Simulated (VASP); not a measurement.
Data:

```
Ni3Si
1.0
    4.95801     0.00000     0.00000
   -2.47901     4.29377     0.00000
    0.00000     0.00000    25.10275
Si Ni
5 15
Direct
  0.33333   0.66667   0.33956
  0.66667   0.33333   0.41842
  0.00000   0.00000   0.50000
  0.33333   0.66667   0.58158
  0.66667   0.33333   0.66044
  0.83208   0.16792   0.33908
  0.83208   0.66416   0.33908
  0.33584   0.16792   0.33908
  0.16646   0.83354   0.41921
  0.16646   0.33291   0.41921
  0.66709   0.83354   0.41921
  0.50000   0.50000   0.50000
  0.50000   0.00000   0.50000
  0.00000   0.50000   0.50000
  0.83354   0.16646   0.58079
  0.83354   0.66709   0.58079
  0.33291   0.16646   0.58079
  0.16792   0.83208   0.66092
  0.16792   0.33584   0.66092
  0.66416   0.83208   0.66092
```

Calculation: PBE GGA, VASP's PBE PAW potentials (set 64) (plane waves; VASP). Run with PREC = Normal, LREAL = Auto, 400 eV cut-off, 7×7×1 Γ-centred mesh, first-order Methfessel-Paxton smearing of 0.10 eV, potentials Si Ni.

Task: What does the run give for the energy per atom (σ→0), band gap (on the k-mesh) with the smallest direct gap where there is one?

Result: 
The band gap (on the k-mesh) comes out as none (metal, semimetal or under 0.01 eV) and the energy per atom (σ→0) is -5.670 eV/atom.

Total energies compare only between runs with the same potentials, cut-off and functional.

The cell is a thin slab with vacuum, built from Ni3Si (L1_2): (111) face. The run is not spin-polarised, so no magnetic state was tried.
